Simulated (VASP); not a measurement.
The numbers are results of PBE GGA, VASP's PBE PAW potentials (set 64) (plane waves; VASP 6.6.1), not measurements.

VASP ran on this input.

**POSCAR**
```
MgO
1
    0.0000000000     2.1234462331     2.1234462331
    2.1234462331     0.0000000000     2.1234462331
    2.1234462331     2.1234462331     0.0000000000
Mg O
1 1
Direct
  0.0117733143   0.0117733143  -0.0117733143
  0.5000000000   0.5000000000   0.5000000000
```

**INCAR**
```
# general
SYSTEM  =  MgO
PREC    =  Accurate
ENCUT   =  600
LREAL   =  .FALSE.   # projection in real space or not
LASPH   =  .TRUE.   # aspherical one-centre terms

# electronic loop
EDIFF   =  1E-7   # SCF stop (eV)
NELM    =  100   # most electronic steps
ALGO    =  Normal

# smearing
ISMEAR  =  0   # Gaussian
SIGMA   =  0.05

# functional
GGA     =  PE   # PBE

# ions
ISIF    =  2   # forces and stress, cell fixed

# output
LWAVE   =  .FALSE.
LCHARG  =  .FALSE.
```

KPOINTS:
```
Automatic mesh
0
Gamma
10 10 10
0 0 0
```

POTCAR, in this order: Mg O (PBE.64 set). Program: vasp_std.

Estimate the energy per atom (σ→0), largest force, band gap (on the k-mesh).

| Property | Value |
|---|---|
| energy per atom (σ→0) | -5954 meV/atom |
| band gap (on the k-mesh) | 4.49 eV |
| largest force | 0.250 eV/Å |

**OSZICAR**
```
...
DAV:   7    -0.119146889557E+02    0.15989E-01   -0.53033E-02  1744   0.276E+00    0.132E+00
DAV:   8    -0.119088009501E+02    0.58880E-02   -0.26478E-02  1632   0.248E+00    0.166E-01
DAV:   9    -0.119086783119E+02    0.12264E-03   -0.51319E-04  2472   0.207E-01    0.736E-02
DAV:  10    -0.119087874305E+02   -0.10912E-03   -0.13577E-04  1656   0.126E-01    0.525E-03
DAV:  11    -0.119087875678E+02   -0.13727E-06   -0.13122E-06  2496   0.127E-02    0.291E-03
DAV:  12    -0.119087876701E+02   -0.10232E-06   -0.28753E-07  1712   0.594E-03    0.102E-03
DAV:  13    -0.119087876189E+02    0.51192E-07   -0.25173E-08  1016   0.206E-03
   1 F= -.11908788E+02 E0= -.11908788E+02  d E =-.118717E-12
```

The compound is MgO in the rock salt structure. This cell was strained or had an atom moved on purpose.
